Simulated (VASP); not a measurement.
# HgF2: single point with HSE06

Crystal: HgF2.

```xyz
3
Lattice="0.0000 2.7733 2.7733 2.7733 0.0000 2.7733 2.7733 2.7733 0.0000" Properties=species:S:1:pos:R:3 pbc="T T T"
Hg    0.0000    0.0000    0.0000
F     1.3867    1.3867    1.3867
F     4.1600    4.1600    4.1600
```

The cell was built by a generator and needn't be a form met in nature.

| Item | Value |
| --- | --- |
| Program | VASP 6.6.1 |
| Task | single point |
| Functional | HSE06 |
| Potentials or basis | VASP PAW PBE potentials, release 64 (Hg, F) |
| Cutoff | 520 eV |
| k mesh | 4 × 4 × 4 |
| Occupations | gaussian, width 0.01 eV |
| Spin | no spin polarisation |
| Dipole correction | no |
| Exchange at q = 0 | truncated |
| Grid for exact exchange (PRECFOCK) | Normal |
| Screening parameter | 0.2079 1/A |
| Further INCAR settings | ALGO = Normal; EDIFF = 1e-07; NBANDS = 20 |

The pressure is 1.7 GPa and the band gap on the k mesh is 2.85 eV, direct.

Levels at points of the mesh, in eV from the valence-band top:
```
           k point  band 9  band 10  band 11  band 12  band 13  band 14  band 15  band 16  band 17  band 18
(0.00, 0.00, 0.00)   -1.47    -1.47     0.00     0.00     0.00     2.85    13.99    13.99    13.99    17.61
(0.50, 0.00, 0.00)   -2.66    -2.28    -2.28    -0.08    -0.08     6.71    10.26    15.73    15.73    19.71
(0.50, 0.50, 0.00)   -3.20    -2.71    -1.06    -0.16    -0.16     7.43    10.76    13.55    15.44    15.44
```

Run time: 6.8 min on 1 thread of Intel(R) Xeon(R) 6975P-C (Granite Rapids) (shared host), peak memory 0.28 GiB.

Caveat: the k mesh is coarse (spacing up to 0.49 Å⁻¹), so the values aren't converged, least of all with exact exchange; the PAW data sets were made with another functional, which shifts forces and pressure a little; spin-orbit coupling is left out, which moves the levels of the heavy elements.
